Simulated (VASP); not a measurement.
# From one sheet to two: 1T-PdTe2 monolayer, part 3 of 5

Aim: relax 1T-PdTe2 monolayer, place its levels against the vacuum, then find how two sheets stack and bind.

VASP 6.6.1, plane waves and PAW; the level of theory is named at each step.

So far. Step 6 (The slab in a field, field 0.1): Energy at zero smearing: -13.21852 eV.

## Step 7: With spin-orbit coupling

This step: PBE with D3(BJ), spin-orbit coupling; plane waves and PAW (Pd, Te) (VASP 6.6.1).

For heavy elements spin-orbit coupling shifts the highest filled levels.

INCAR reads:

```
SYSTEM = Te2Pd
PREC = Normal
ENCUT = 350
EDIFF = 1E-06
NELM = 120
ISMEAR = 0
SIGMA = 0.03
LREAL = .FALSE.
ALGO = Fast
GGA = PE
IVDW = 12
LNONCOLLINEAR = .TRUE.
MAGMOM = 0 0 0 0 0 0 0 0 0
NBANDS = 34
GGA_COMPAT = .FALSE.
LASPH = .TRUE.
LSORBIT = .TRUE.
LMAXMIX = 4
LWAVE = .FALSE.
LCHARG = .FALSE.
KPAR = 4
IDIPOL = 3
LDIPOL = .TRUE.
DIPOL = 0.5 0.5 0.5
```

POSCAR reads:

```
Te2Pd
1.0
    3.9578566262      0.0000000000      0.0000000000
   -1.9789283131      3.4276043828      0.0000000000
    0.0000000000      0.0000000000     22.0000000000
Pd Te
1 2
Direct
    0.0000000000      0.0000000000      0.5000000000
    0.3333333333      0.6666666667      0.4360530447
    0.6666666667      0.3333333333      0.5639469553
```

KPOINTS reads:

```
Automatic mesh
0
Gamma
9 9 1
0 0 0
```

KPOINTS_OPT reads:

```
Line mode
14
Line-mode
Reciprocal
  0.00000000   0.00000000   0.00000000 GAMMA
  0.50000000   0.00000000   0.00000000 M

  0.50000000   0.00000000   0.00000000 M
  0.33333333   0.33333333   0.00000000 K

  0.33333333   0.33333333   0.00000000 K
  0.00000000   0.00000000   0.00000000 GAMMA
```

PAW data sets: Pd and Te (PBE family, release 64).

Command:

```
$ mpirun -np 4 vasp_ncl
```

Log:

```text
[... set-up lines as in an earlier step ...]
 entering main loop
       N       E                     dE             d eps       ncg     rms          rms(c)
DAV:   1     0.136710244212E+03    0.13671E+03   -0.55513E+03   816   0.679E+02
DAV:   2     0.124991401053E+01   -0.13546E+03   -0.12629E+03  1166   0.155E+02
DAV:   3    -0.124588476120E+02   -0.13709E+02   -0.13456E+02   988   0.553E+01
DAV:   4    -0.128254542655E+02   -0.36661E+00   -0.36611E+00  1070   0.101E+01
DAV:   5    -0.128328663663E+02   -0.74121E-02   -0.74105E-02  1090   0.167E+00    0.109E+01
RMM:   6    -0.126579491473E+02    0.17492E+00   -0.18351E+00   865   0.886E+00    0.674E+00
RMM:   7    -0.125345180156E+02    0.12343E+00   -0.64458E-01   916   0.501E+00    0.374E+00
RMM:   8    -0.124710130798E+02    0.63505E-01   -0.16985E-01   996   0.300E+00    0.345E-01
RMM:   9    -0.124718844023E+02   -0.87132E-03   -0.11874E-02  1032   0.616E-01    0.218E-01
RMM:  10    -0.124718367112E+02    0.47691E-04   -0.14692E-03  1038   0.235E-01    0.109E-01
RMM:  11    -0.124717354876E+02    0.10122E-03   -0.80479E-04   998   0.180E-01    0.434E-02
RMM:  12    -0.124717147621E+02    0.20726E-04   -0.19466E-04  1089   0.852E-02    0.237E-02
RMM:  13    -0.124717142765E+02    0.48552E-06   -0.11480E-04  1013   0.495E-02    0.211E-02
RMM:  14    -0.124717470918E+02   -0.32815E-04   -0.41601E-05  1019   0.269E-02    0.815E-03
RMM:  15    -0.124718095445E+02   -0.62453E-04   -0.11690E-05  1047   0.151E-02    0.773E-03
RMM:  16    -0.124719182522E+02   -0.10871E-03   -0.11742E-05  1022   0.128E-02    0.322E-03
RMM:  17    -0.124719894913E+02   -0.71239E-04   -0.66214E-06   929   0.829E-03    0.300E-03
RMM:  18    -0.124720238480E+02   -0.34357E-04   -0.20960E-06   847   0.548E-03    0.116E-03
RMM:  19    -0.124720326799E+02   -0.88319E-05   -0.40045E-07   721   0.272E-03    0.798E-04
RMM:  20    -0.124720457336E+02   -0.13054E-04   -0.46267E-07   749   0.237E-03    0.691E-04
RMM:  21    -0.124720489733E+02   -0.32397E-05   -0.24119E-07   638   0.157E-03    0.233E-04
RMM:  22    -0.124720493008E+02   -0.32749E-06   -0.29176E-08   475   0.989E-04
   1 F= -.13469957E+02 E0= -.13469520E+02  d E =-.873384E-03  mag=    -0.0000     0.0000    -0.0000
 Start KPOINTS_OPT (optional k-point list driver)
k-point batch [1-12\42]
       N       E                     dE             ncg
DAV:   1     0.135638842323E+03   -0.20773E+04      816
DAV:   2    -0.140522348117E+04   -0.15409E+04     1096
DAV:   3    -0.159429791774E+04   -0.18907E+03     1038
DAV:   4    -0.159963640727E+04   -0.53385E+01     1028
DAV:   5    -0.159975762376E+04   -0.12122E+00     1080
DAV:   6    -0.159976176090E+04   -0.41371E-02     1100
DAV:   7    -0.159976195161E+04   -0.19071E-03     1152
DAV:   8    -0.159976195961E+04   -0.80003E-05      968
DAV:   9    -0.159976196008E+04   -0.46869E-06      752
[...]
k-point batch [37-42\42]
       N       E                     dE             ncg
DAV:   1     0.255338369178E+04   -0.24201E+03      408
DAV:   2     0.181284111647E+04   -0.74054E+03      540
DAV:   3     0.171756319250E+04   -0.95278E+02      518
DAV:   4     0.171467407136E+04   -0.28891E+01      526
DAV:   5     0.171460199473E+04   -0.72077E-01      572
DAV:   6     0.171459968261E+04   -0.23121E-02      548
DAV:   7     0.171459956244E+04   -0.12017E-03      612
DAV:   8     0.171459955715E+04   -0.52854E-05      492
DAV:   9     0.171459955686E+04   -0.29474E-06      372
```

Wall time 72 s (4 MPI ranks of Intel Xeon 6975P-C (Granite Rapids), shared host); peak memory 1.8 GiB.

From OUTCAR (step 7):

```text
   k-points           NKPTS =     12   k-points in BZ     NKDIM =     12   number of bands    NBANDS=     34

   NELECT =      22.0000    total number of electrons

 dipolmoment           0.000000      0.000000     -0.000000 electrons x Angstroem

 E-fermi :  -1.2227

 k-point     1 :       0.0000    0.0000    0.0000
  band No.  band energies     occupation
    ...
     16      -3.5214      1.00000
     17      -2.5067      1.00000
     18      -2.5067      1.00000
     19      -1.4959      1.00000
     20      -1.4959      1.00000
     21      -0.9945      0.00000
     22      -0.9945      0.00000
     23       0.1147      0.00000
     24       0.1147      0.00000
     25       0.5675      0.00000
    ...

 Edisp (eV)   -0.99791

  Total       0.07114     0.07114     0.05935    -0.00000     0.00000    -0.00000
  in kB       0.38188     0.38188     0.31862    -0.00000     0.00000    -0.00000
  external pressure =        0.36 kB  Pullay stress =        0.00 kB

 POSITION                                       TOTAL-FORCE (eV/Angst)
 -----------------------------------------------------------------------------------
      0.00000      0.00000     11.00000        -0.000000      0.000000     -0.000000
     -0.00000      2.28507      9.59317        -0.000000      0.000000     -0.063121
      1.97893      1.14253     12.40683         0.000000     -0.000000      0.063121
 -----------------------------------------------------------------------------------
    total drift:                               -0.000000      0.000000     -0.000000

  FREE ENERGIE OF THE ION-ELECTRON SYSTEM (eV)
  ---------------------------------------------------
  free  energy   TOTEN  =       -13.4699565930 eV

  energy  without entropy=      -13.4690832087  energy(sigma->0) =      -13.46951990

 vacuum level on the upper side and lower side of the slab         3.079         3.079

 Spin-Orbit-Coupling matrix elements
 Ion:    1  E_soc:     -0.0586386
 Ion:    2  E_soc:     -0.2241974
 Ion:    3  E_soc:     -0.2241974

[... 7 parts as in an earlier step ...]

[... 8 further parts left out ...]
```

Numbers from this step:

```yaml
electronic_cycles: 22
free_energy_toten: -13.47 eV
energy_at_zero_smearing: -13.47 eV
fermi_energy: -1.223 eV
metallic: yes
dipole_moment: 0, 0, 0 e·Å
```

On-site spin-orbit energy by atom:

```tsv
atom	on-site spin-orbit energy (eV)
Pd1	-0.059
Te2	-0.224
Te3	-0.224
```

The electronic bands at the labelled points (eV, zero at the Fermi level; # counts the bands kept):

```tsv
point	#15	#16	#17	#18	#19	#20	#21	#22
Γ	-0.27	-0.27	0.23	0.23	1.34	1.34	1.79	1.79
0.46 of the way	-1.09	-1.09	-0.57	-0.57	0.05	0.05	1.32	1.32
M	-2.37	-2.37	-1.81	-1.81	0.77	0.77	1.35	1.35
0.46 of the way	-2.17	-2.17	-1.89	-1.89	0.45	0.45	0.82	0.82
K	-2.28	-2.28	-2.19	-2.19	0.25	0.25	0.38	0.38
0.54 of the way	-1.61	-1.61	-0.65	-0.65	0.43	0.43	0.67	0.67
Γ	-0.27	-0.27	0.23	0.23	1.34	1.34	1.79	1.79
```

Force by atom:

```tsv
atom	x (eV/Å)	y (eV/Å)	z (eV/Å)	size
Pd1	0.0000	0.0000	0.0000	0.0000
Te2	0.0000	0.0000	-0.0631	0.0631
Te3	0.0000	0.0000	0.0631	0.0631
```

Of the bands kept, 2 cross the Fermi level on this path (spinor bands, one electron each).

## Step 8: A rigid stacking

This step: PBE with D3(BJ); plane waves and PAW (Pd, Te) (VASP 6.6.1).

System of this step: bilayer of 1T-PdTe2 monolayer. The cell holds 6 atoms: 2 Pd and 4 Te. Its edges and angles: a = 3.958 Å, b = 3.958 Å, c = 25.727 Å, α = 90.0°, β = 90.0°, γ = 120.0°. upper sheet same orientation, shifted by (0.00, 0.00). Vacuum lies along c.

Two rigid sheets are set at a typed distance in several high-symmetry stackings, to find where to start. The upper sheet is shifted or turned in the plane and never flipped over.

INCAR reads:

```
SYSTEM = Te2Pd
PREC = Normal
ENCUT = 350
EDIFF = 1E-05
NELM = 120
ISMEAR = 0
SIGMA = 0.03
LREAL = .FALSE.
ALGO = Fast
GGA = PE
IVDW = 12
NBANDS = 28
LASPH = .TRUE.
LORBIT = 11
LWAVE = .FALSE.
LCHARG = .FALSE.
KPAR = 4
IDIPOL = 3
LDIPOL = .TRUE.
DIPOL = 0.5 0.5 0.5
```

POSCAR reads:

```
Te2Pd
1.0
    3.9578566262      0.0000000000      0.0000000000
   -1.9789283131      3.4276043828      0.0000000000
    0.0000000000      0.0000000000     25.7273320664
Pd Te
2 4
Direct
    0.0000000000      0.0000000000      0.3850703600
    0.0000000000      0.0000000000      0.6149296400
    0.3333333300      0.6666666700      0.3303879300
    0.6666666700      0.3333333300      0.4397527900
    0.3333333300      0.6666666700      0.5602472100
    0.6666666700      0.3333333300      0.6696120700
```

KPOINTS is that of step 7.

Command:

```
$ mpirun -np 4 vasp_std
```

Log:

```text
[banner, memory and clock lines left out]
running    4 mpi-ranks, on    1 nodes
 distrk:  each k-point on    1 cores,    4 groups
 distr:  one band on    1 cores,    1 groups

 POSCAR found type information on POSCAR PdTe
 POSCAR found :  2 types and       6 ions
 LDA part: xc-table for (Slater+PW92), standard interpolation
 POSCAR, INCAR and KPOINTS ok, starting setup
 FFT: planning ... GRIDC
 FFT: planning ... GRID_SOFT
 FFT: planning ... GRID
 WAVECAR not read
 entering main loop
       N       E                     dE             d eps       ncg     rms          rms(c)
DAV:   1     0.255738408196E+03    0.25574E+03   -0.13055E+04   672   0.891E+02
DAV:   2    -0.335149505162E+01   -0.25909E+03   -0.25145E+03   892   0.198E+02
DAV:   3    -0.245032043816E+02   -0.21152E+02   -0.20569E+02   804   0.607E+01
DAV:   4    -0.251682730854E+02   -0.66507E+00   -0.65988E+00   884   0.116E+01
DAV:   5    -0.251824174951E+02   -0.14144E-01   -0.14140E-01   892   0.184E+00    0.148E+01
RMM:   6    -0.248735962489E+02    0.30882E+00   -0.36208E+00   681   0.106E+01    0.950E+00
RMM:   7    -0.247652030747E+02    0.10839E+00   -0.20289E+00   688   0.736E+00    0.507E+00
RMM:   8    -0.245227186402E+02    0.24248E+00   -0.69413E-01   701   0.519E+00    0.427E-01
RMM:   9    -0.245249028510E+02   -0.21842E-02   -0.36706E-02   756   0.852E-01    0.330E-01
RMM:  10    -0.245245906773E+02    0.31217E-03   -0.44114E-03   801   0.329E-01    0.218E-01
RMM:  11    -0.245245093575E+02    0.81320E-04   -0.21864E-03   731   0.247E-01    0.816E-02
RMM:  12    -0.245244710351E+02    0.38322E-04   -0.47282E-04   783   0.954E-02    0.446E-02
RMM:  13    -0.245244693095E+02    0.17257E-05   -0.29261E-04   725   0.930E-02    0.249E-02
RMM:  14    -0.245245101320E+02   -0.40823E-04   -0.74130E-05   635   0.368E-02    0.126E-02
RMM:  15    -0.245245504264E+02   -0.40294E-04   -0.25020E-05   482   0.240E-02    0.866E-03
RMM:  16    -0.245246117046E+02   -0.61278E-04   -0.20931E-05   476   0.188E-02    0.351E-03
RMM:  17    -0.245246184184E+02   -0.67138E-05   -0.25284E-06   363   0.812E-03
   1 F= -.26952316E+02 E0= -.26950161E+02  d E =-.431016E-02
```

Wall time 13 s (4 MPI ranks); peak memory 0.89 GiB.

Parts of OUTCAR (step 8):

```text
   k-points           NKPTS =     12   k-points in BZ     NKDIM =     12   number of bands    NBANDS=     28

   ENCUT  =  350.0 eV  25.72 Ry    5.07 a.u.   6.04  6.04 39.25*2*pi/ulx,y,z

   NELECT =      44.0000    total number of electrons

 E-fermi :   0.8347

 k-point     1 :       0.0000    0.0000    0.0000
  band No.  band energies     occupation
    ...
     15      -1.6970      2.00000
     16      -1.1254      2.00000
     17      -0.5091      2.00000
     18       0.6995      2.00000
     19       0.6995      2.00000
     20       0.8565      0.30385
     21       0.8565      0.30383
     22       0.9610      0.00000
     23       2.3845      0.00000
     24       2.3845      0.00000
    ...

 Edisp (eV)   -2.42770

  Total       0.33000     0.33000    -1.60786     0.00000     0.00000     0.00000
  in kB       1.51490     1.51490    -7.38098     0.00000     0.00000     0.00000
  external pressure =       -1.45 kB  Pullay stress =        0.00 kB

 POSITION                                       TOTAL-FORCE (eV/Angst)
 -----------------------------------------------------------------------------------
      0.00000      0.00000      9.90683         0.000000     -0.000000      0.319062
      0.00000      0.00000     15.82050         0.000000      0.000000     -0.319062
     -0.00000      2.28507      8.50000         0.000000     -0.000000     -0.138259
      1.97893      1.14253     11.31367         0.000000      0.000000      0.224584
     -0.00000      2.28507     14.41367        -0.000000      0.000000     -0.224584
      1.97893      1.14253     17.22733        -0.000000      0.000000      0.138259
 -----------------------------------------------------------------------------------
    total drift:                                0.000000      0.000000      0.000000

  FREE ENERGIE OF THE ION-ELECTRON SYSTEM (eV)
  ---------------------------------------------------
  free  energy   TOTEN  =       -26.9523162847 eV

  energy  without entropy=      -26.9480061237  energy(sigma->0) =      -26.95016120

 vacuum level on the upper side and lower side of the slab         5.083         5.083

[... 2 parts as in an earlier step ...]

[... 14 further parts left out ...]
```

Numbers from this step:

| Quantity | Value |
| --- | --- |
| electronic cycles | 17 |
| electrons | 44 |
| free energy (TOTEN) | -26.95 eV |
| energy at zero smearing | -26.95 eV |
| Fermi energy | 0.8347 eV |

Force by atom:

```tsv
atom	x (eV/Å)	y (eV/Å)	z (eV/Å)	size
Pd1	0.000	0.000	0.319	0.319
Pd2	0.000	0.000	-0.319	0.319
Te3	0.000	0.000	-0.138	0.138
Te4	0.000	0.000	0.225	0.225
Te5	0.000	0.000	-0.225	0.225
Te6	0.000	0.000	0.138	0.138
```

Energy at zero smearing: -26.95016 eV.

## Step 9: A rigid stacking

INCAR is that of step 8.

POSCAR reads:

```
Te2Pd
1.0
    3.9578566262      0.0000000000      0.0000000000
   -1.9789283131      3.4276043828      0.0000000000
    0.0000000000      0.0000000000     25.7273320664
Pd Te
2 4
Direct
    0.0000000000      0.0000000000      0.3850703600
    0.3333333300      0.6666666700      0.6149296400
    0.3333333300      0.6666666700      0.3303879300
    0.6666666700      0.3333333300      0.4397527900
    0.6666666700      0.3333333300      0.5602472100
    0.0000000000      1.0000000000      0.6696120700
```

KPOINTS is that of step 8.

Command:

```
$ mpirun -np 4 vasp_std
```

Log:

```text
[... set-up lines as in an earlier step ...]
 entering main loop
       N       E                     dE             d eps       ncg     rms          rms(c)
DAV:   1     0.254809939086E+03    0.25481E+03   -0.13088E+04   672   0.892E+02
DAV:   2    -0.351336916244E+01   -0.25832E+03   -0.25131E+03   920   0.198E+02
DAV:   3    -0.244137185395E+02   -0.20900E+02   -0.20485E+02   796   0.608E+01
DAV:   4    -0.250711900138E+02   -0.65747E+00   -0.65398E+00   908   0.114E+01
[...]
RMM:  16    -0.245053424089E+02   -0.60725E-04   -0.14346E-05   472   0.132E-02    0.569E-03
RMM:  17    -0.245053643364E+02   -0.21927E-04   -0.54144E-06   422   0.881E-03    0.182E-03
RMM:  18    -0.245053733749E+02   -0.90385E-05   -0.16917E-06   313   0.571E-03
   1 F= -.26926946E+02 E0= -.26925702E+02  d E =-.248745E-02
```

Run time: 13 s. Hardware: 4 MPI ranks; peak memory 0.9 GiB.

From OUTCAR (step 9):

```text
 Edisp (eV)   -2.42157

  Total       1.10082     1.10082    -0.38854     0.00000     0.00000     0.00000
  in kB       5.05337     5.05337    -1.78362     0.00000     0.00000     0.00000
  external pressure =        2.77 kB  Pullay stress =        0.00 kB

 POSITION                                       TOTAL-FORCE (eV/Angst)
 -----------------------------------------------------------------------------------
      0.00000      0.00000      9.90683        -0.000000      0.000000      0.147765
     -0.00000      2.28507     15.82050         0.000000     -0.000000     -0.147765
     -0.00000      2.28507      8.50000         0.000000      0.000000     -0.092935
      1.97893      1.14253     11.31367         0.000000     -0.000000      0.030536
      1.97893      1.14253     14.41367        -0.000000      0.000000     -0.030536
      0.00000      0.00000     17.22733        -0.000000      0.000000      0.092935
 -----------------------------------------------------------------------------------
    total drift:                                0.000001     -0.000000     -0.000007

  FREE ENERGIE OF THE ION-ELECTRON SYSTEM (eV)
  ---------------------------------------------------
  free  energy   TOTEN  =       -26.9269460812 eV

  energy  without entropy=      -26.9244586341  energy(sigma->0) =      -26.92570236

[... 2 parts as in an earlier step ...]

[... 1 further part left out ...]
[key lines of the parts left out:]
E-fermi :   0.8679
```

Energy at zero smearing: -26.92570 eV.

## Step 10: A rigid stacking

INCAR is that of step 9.

POSCAR reads:

```
Te2Pd
1.0
    3.9578566262      0.0000000000      0.0000000000
   -1.9789283131      3.4276043828      0.0000000000
    0.0000000000      0.0000000000     25.7273320664
Pd Te
2 4
Direct
    0.0000000000      0.0000000000      0.3850703600
    0.6666666700      0.3333333300      0.6149296400
    0.3333333300      0.6666666700      0.3303879300
    0.6666666700      0.3333333300      0.4397527900
    1.0000000000      0.0000000000      0.5602472100
    0.3333333300      0.6666666700      0.6696120700
```

KPOINTS is that of step 9.

Command:

```
$ mpirun -np 4 vasp_std
```

Log:

```text
[... set-up lines as in an earlier step ...]
 entering main loop
       N       E                     dE             d eps       ncg     rms          rms(c)
DAV:   1     0.258265862404E+03    0.25827E+03   -0.13049E+04   672   0.891E+02
DAV:   2    -0.366400304695E+01   -0.26193E+03   -0.25561E+03   932   0.197E+02
DAV:   3    -0.245299636006E+02   -0.20866E+02   -0.20506E+02   792   0.606E+01
DAV:   4    -0.251589582129E+02   -0.62899E+00   -0.62768E+00   896   0.113E+01
[...]
RMM:  17    -0.245091917892E+02   -0.16151E-04   -0.48722E-06   405   0.966E-03    0.403E-03
RMM:  18    -0.245092078256E+02   -0.16036E-04   -0.40110E-06   424   0.878E-03    0.123E-03
RMM:  19    -0.245092116222E+02   -0.37966E-05   -0.60191E-07   198   0.413E-03
   1 F= -.26934960E+02 E0= -.26933784E+02  d E =-.235123E-02
```

Wall time 12 s (4 MPI ranks); peak memory 0.88 GiB; 39 s of CPU time.

OUTCAR, selected parts (step 10):

```text
 Edisp (eV)   -2.42575

  Total      -0.41260    -0.41260    -0.89181    -0.00000    -0.00000     0.00000
  in kB      -1.89404    -1.89404    -4.09389    -0.00000    -0.00000     0.00000
  external pressure =       -2.63 kB  Pullay stress =        0.00 kB

 POSITION                                       TOTAL-FORCE (eV/Angst)
 -----------------------------------------------------------------------------------
      0.00000      0.00000      9.90683        -0.000000     -0.000000      0.147518
      1.97893      1.14253     15.82050         0.000000      0.000000     -0.147518
     -0.00000      2.28507      8.50000        -0.000000     -0.000000     -0.116618
      1.97893      1.14253     11.31367         0.000000      0.000000      0.260004
      0.00000      0.00000     14.41367        -0.000000     -0.000000     -0.260004
     -0.00000      2.28507     17.22733         0.000000      0.000000      0.116618
 -----------------------------------------------------------------------------------
    total drift:                               -0.000001      0.000000      0.000007

  FREE ENERGIE OF THE ION-ELECTRON SYSTEM (eV)
  ---------------------------------------------------
  free  energy   TOTEN  =       -26.9349597868 eV

  energy  without entropy=      -26.9326085569  energy(sigma->0) =      -26.93378417

[... 2 parts as in an earlier step ...]

[... 1 further part left out ...]
[key lines of the parts left out:]
E-fermi :   0.7769
```

Energy at zero smearing: -26.93378 eV.

[end of part 3 of 5]

[Lines on the potential files, build, host, timing and source positions are cut from VASP's logs without a mark.]

[Logs are printed without paths, hosts, clocks, repeated set-up lines and the standing remarks that a program may print on its own settings, such as how far it seeks lower states.]

[Hosts, paths, dates, database ids (printed as entryN), source tags and the programs' standing remarks are cut or masked in the printed files.]

[Runs that stopped without an error message from VASP are left out.]

[In band tables of VASP the shares of atoms and orbitals are scaled to a sum of 1 inside the atoms' spheres.]
